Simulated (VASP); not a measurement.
# VSe2: hyperfine terms and field gradients

Aim: the hyperfine contact terms and the field gradients at the nuclei of VSe2, by functional. The start is a cell from a database of measured crystal structures.

Method: LDA, DFT+U (V d 1 eV), spin-polarised from a ferromagnetic start; plane waves and PAW (Se, V_sv), in VASP 6.6.1.

The database entry behind the starting cell differs from later determinations by our own check (c about 0.5 % long), so it need not match the best structure at ambient conditions.

## Step 1: The structure

The structure is trigonal, space group P-3m1 (No. 164). Conventional cell: a = 3.355 Å, b = 3.355 Å, c = 6.134 Å, α = 90.00°, β = 90.00°, γ = 120.00°. Nearest to Se lie 3 V at 2.47 Å. Nearest to V lie 6 Se at 2.47 Å. Farther neighbours and most contacts between anions are not listed.

Coordinates:

```xyz
6
Lattice="6.7100 0.0000 0.0000 -1.6775 2.9055 0.0000 0.0000 0.0000 6.1340" Properties=species:S:1:pos:R:3 pbc="T T T"
Se    1.6775    0.9685    4.6005
Se    5.0325    0.9685    4.6005
Se    0.0000    1.9370    1.5335
Se    3.3550    1.9370    1.5335
V     0.0000    0.0000    0.0000
V     3.3550    0.0000    0.0000
```

## Step 2: Local probes at LDA

Field gradients probe the charge near the nuclei, so LASPH is on and the cutoff is at least 1.4 times the default of the data sets; this run is at LDA. LHYPERFINE adds the spin density at the nuclei, with NGYROMAG = 1 for all, so that values scale to any isotope.

INCAR reads:

```
SYSTEM = VSe2
PREC = Accurate
ENCUT = 400
EDIFF = 1E-07
NELM = 100
ISMEAR = -1
SIGMA = 0.05
LREAL = .FALSE.
ALGO = Normal
GGA = CA
NBANDS = 37
ISPIN = 2
MAGMOM = 0 0 0 0 2 2
LDAU = .TRUE.
LDAUTYPE = 2
LDAUL = -1 2
LDAUU = 0 1
LDAUJ = 0 0
LDAUPRINT = 1
LASPH = .TRUE.
LMAXMIX = 4
LORBIT = 11
LWAVE = .FALSE.
LCHARG = .FALSE.
KPAR = 4
LEFG = .TRUE.
ICORELEVEL = 1
LHYPERFINE = .TRUE.
NGYROMAG = 1 1
```

POSCAR reads:

```
VSe2
1.0
    6.7100000000      0.0000000000      0.0000000000
   -1.6775000000      2.9055152297      0.0000000000
    0.0000000000      0.0000000000      6.1340000000
Se V
4 2
Direct
    0.3333333334      0.3333333333      0.7500000000
    0.8333333333      0.3333333333      0.7500000000
    0.1666666666      0.6666666667      0.2500000000
    0.6666666666      0.6666666667      0.2500000000
    0.0000000000      0.0000000000      0.0000000000
    0.5000000000      0.0000000000      0.0000000000
```

KPOINTS reads:

```
Automatic mesh
0
Gamma
9 9 6
0 0 0
```

PAW data sets: Se and V_sv (PBE family, release 64).

Launch:

```console
$ mpirun -np 4 vasp_std
```

Log:

```text
[banner, memory and clock lines left out]
running    4 mpi-ranks, on    1 nodes
 distrk:  each k-point on    1 cores,    4 groups
 distr:  one band on    1 cores,    1 groups

 POSCAR found type information on POSCAR SeV
 POSCAR found :  2 types and       6 ions
|                                                                             |
|               ----> ADVICE to this user running VASP <----                  |
|                                                                             |
|     You enforced a specific xc type in the INCAR file but a different       |
|     [... a line on the potential file left out ...]
|     I HOPE YOU KNOW WHAT YOU ARE DOING!                                     |
|                                                                             |

 LDA part: xc-table for (Slater(with rela. corr.)+CA(PZ))
 , standard interpolation
 POSCAR, INCAR and KPOINTS ok, starting setup
 FFT: planning ... GRIDC
 FFT: planning ... GRID_SOFT
 FFT: planning ... GRID
 WAVECAR not read
 entering main loop
       N       E                     dE             d eps       ncg     rms          rms(c)
DAV:   1     0.425136428539E+03    0.42514E+03   -0.21906E+04 23312   0.107E+03
DAV:   2    -0.113309853636E+02   -0.43647E+03   -0.41450E+03 22690   0.331E+02
DAV:   3    -0.436670121891E+02   -0.32336E+02   -0.31217E+02 25068   0.852E+01
DAV:   4    -0.443484604641E+02   -0.68145E+00   -0.67999E+00 24180   0.121E+01
DAV:   5    -0.443551502072E+02   -0.66897E-02   -0.66877E-02 24943   0.131E+00    0.315E+01
DAV:   6    -0.496538029885E+02   -0.52987E+01   -0.38785E+01 22612   0.547E+01    0.356E+01
DAV:   7    -0.403127616972E+02    0.93410E+01   -0.62893E+01 23207   0.608E+01    0.141E+01
DAV:   8    -0.391789584314E+02    0.11338E+01   -0.53677E+00 22705   0.118E+01    0.671E+00
DAV:   9    -0.388417693038E+02    0.33719E+00   -0.55577E-01 23491   0.550E+00    0.151E+00
DAV:  10    -0.388337384774E+02    0.80308E-02   -0.66482E-02 24176   0.134E+00    0.861E-01
DAV:  11    -0.388348374016E+02   -0.10989E-02   -0.13617E-02 22879   0.543E-01    0.388E-01
DAV:  12    -0.388353370426E+02   -0.49964E-03   -0.28725E-03 23384   0.374E-01    0.196E-01
DAV:  13    -0.388359276293E+02   -0.59059E-03   -0.62876E-04 26212   0.156E-01    0.147E-01
DAV:  14    -0.388361434438E+02   -0.21581E-03   -0.37447E-04 23325   0.130E-01    0.754E-02
DAV:  15    -0.388361565416E+02   -0.13098E-04   -0.97733E-05 24551   0.660E-02    0.382E-02
DAV:  16    -0.388361762282E+02   -0.19687E-04   -0.26161E-05 24639   0.321E-02    0.130E-02
DAV:  17    -0.388361775374E+02   -0.13093E-05   -0.53089E-06 24282   0.136E-02    0.429E-03
DAV:  18    -0.388361775980E+02   -0.60550E-07   -0.50351E-07 20951   0.473E-03
ion   1
     0.0000000     0.0103794    -0.0004197     1.6995866    -0.0007270     0.0059925
     0.0000499     0.0103794    -0.0004197     1.6995866    -0.0007270     0.0059925
     0.0000687     0.0103794    -0.0004197     1.6995866    -0.0007270     0.0059925
     0.0000946     0.0103794    -0.0004197     1.6995865    -0.0007270     0.0059925
     0.0001302     0.0103794    -0.0004197     1.6995865    -0.0007270     0.0059925

     0.0000000     0.4986472    -0.0251186    71.1062766    -0.0435067     0.2878941
     0.0000499     0.4986262    -0.0251176    71.1032292    -0.0435050     0.2878820
     0.0000687     0.4986145    -0.0251171    71.1015189    -0.0435041     0.2878752
     0.0000946     0.4985955    -0.0251163    71.0987457    -0.0435026     0.2878642
     0.0001302     0.4985649    -0.0251149    71.0942715    -0.0435002     0.2878466

ion   2
     0.0000000     0.0103794    -0.0004197     1.6995866    -0.0007270     0.0059925
     0.0000499     0.0103794    -0.0004197     1.6995866    -0.0007270     0.0059925
     0.0000687     0.0103794    -0.0004197     1.6995866    -0.0007270     0.0059925
     0.0000946     0.0103794    -0.0004197     1.6995865    -0.0007270     0.0059925
     0.0001302     0.0103794    -0.0004197     1.6995865    -0.0007270     0.0059925

     0.0000000     0.4986472    -0.0251186    71.1062766    -0.0435067     0.2878941
     0.0000499     0.4986262    -0.0251176    71.1032292    -0.0435050     0.2878820
     0.0000687     0.4986145    -0.0251171    71.1015189    -0.0435041     0.2878752
     0.0000946     0.4985955    -0.0251163    71.0987457    -0.0435026     0.2878642
     0.0001302     0.4985649    -0.0251149    71.0942715    -0.0435002     0.2878466

ion   3
     0.0000000     0.0103794    -0.0004197     1.6995866    -0.0007270     0.0059925
     0.0000499     0.0103794    -0.0004197     1.6995866    -0.0007270     0.0059925
     0.0000687     0.0103794    -0.0004197     1.6995866    -0.0007270     0.0059925
     0.0000946     0.0103794    -0.0004197     1.6995865    -0.0007270     0.0059925
     0.0001302     0.0103794    -0.0004197     1.6995865    -0.0007270     0.0059925

     0.0000000     0.4986472    -0.0251186    71.1062766    -0.0435067     0.2878941
     0.0000499     0.4986262    -0.0251176    71.1032292    -0.0435050     0.2878820
     0.0000687     0.4986145    -0.0251171    71.1015189    -0.0435041     0.2878752
     0.0000946     0.4985955    -0.0251163    71.0987457    -0.0435026     0.2878642
     0.0001302     0.4985649    -0.0251149    71.0942715    -0.0435002     0.2878466

ion   4
     0.0000000     0.0103794    -0.0004197     1.6995866    -0.0007270     0.0059925
     0.0000499     0.0103794    -0.0004197     1.6995866    -0.0007270     0.0059925
     0.0000687     0.0103794    -0.0004197     1.6995866    -0.0007270     0.0059925
     0.0000946     0.0103794    -0.0004197     1.6995865    -0.0007270     0.0059925
     0.0001302     0.0103794    -0.0004197     1.6995865    -0.0007270     0.0059925

     0.0000000     0.4986472    -0.0251186    71.1062766    -0.0435067     0.2878941
     0.0000499     0.4986262    -0.0251176    71.1032292    -0.0435050     0.2878820
     0.0000687     0.4986145    -0.0251171    71.1015189    -0.0435041     0.2878752
     0.0000946     0.4985955    -0.0251163    71.0987457    -0.0435026     0.2878642
     0.0001302     0.4985649    -0.0251149    71.0942715    -0.0435002     0.2878466

ion   5
     0.0000000     0.0914151    -0.0329467     4.3248728    -0.0570654     0.0527785
     0.0000431     0.0914151    -0.0329467     4.3248728    -0.0570654     0.0527785
     0.0000593     0.0914151    -0.0329467     4.3248727    -0.0570654     0.0527785
     0.0000817     0.0914151    -0.0329467     4.3248727    -0.0570654     0.0527785
     0.0001125     0.0914151    -0.0329467     4.3248727    -0.0570654     0.0527785

     0.0000000     0.2491551    -0.0764453    38.8888975    -0.1324071     0.1438498
     0.0000431     0.2491551    -0.0764457    38.8887454    -0.1324078     0.1438498
     0.0000593     0.2491551    -0.0764459    38.8886653    -0.1324082     0.1438498
     0.0000817     0.2491552    -0.0764463    38.8885390    -0.1324089     0.1438498
     0.0001125     0.2491552    -0.0764470    38.8883418    -0.1324101     0.1438498

ion   6
     0.0000000     0.0914151    -0.0329467     4.3248728    -0.0570654     0.0527785
     0.0000431     0.0914151    -0.0329467     4.3248728    -0.0570654     0.0527785
     0.0000593     0.0914151    -0.0329467     4.3248727    -0.0570654     0.0527785
     0.0000817     0.0914151    -0.0329467     4.3248727    -0.0570654     0.0527785
     0.0001125     0.0914151    -0.0329467     4.3248727    -0.0570654     0.0527785

     0.0000000     0.2491551    -0.0764453    38.8888975    -0.1324071     0.1438498
     0.0000431     0.2491551    -0.0764457    38.8887454    -0.1324078     0.1438498
     0.0000593     0.2491551    -0.0764459    38.8886653    -0.1324082     0.1438498
     0.0000817     0.2491552    -0.0764463    38.8885390    -0.1324089     0.1438498
     0.0001125     0.2491552    -0.0764470    38.8883418    -0.1324101     0.1438498

   1 F= -.38836178E+02 E0= -.38823528E+02  d E =-.252992E-01  mag=     1.2768
```

Wall time 12 min (4 MPI ranks of AMD EPYC 7571, shared host); peak memory 2.4 GiB; 46 min of CPU time.

The logs omit lines about the potential files and the build; timing stands in the text.

(Part 1 of 2 ends here.)

[Lines on the potential files, build, host, timing and source positions are cut from VASP's logs without a mark.]

[Logs are printed without paths, hosts, clocks, repeated set-up lines and the standing remarks that a program may print on its own settings, such as how far it seeks lower states.]

[Hosts, paths, dates, database ids (printed as entryN), source tags and the programs' standing remarks are cut or masked in the printed files.]
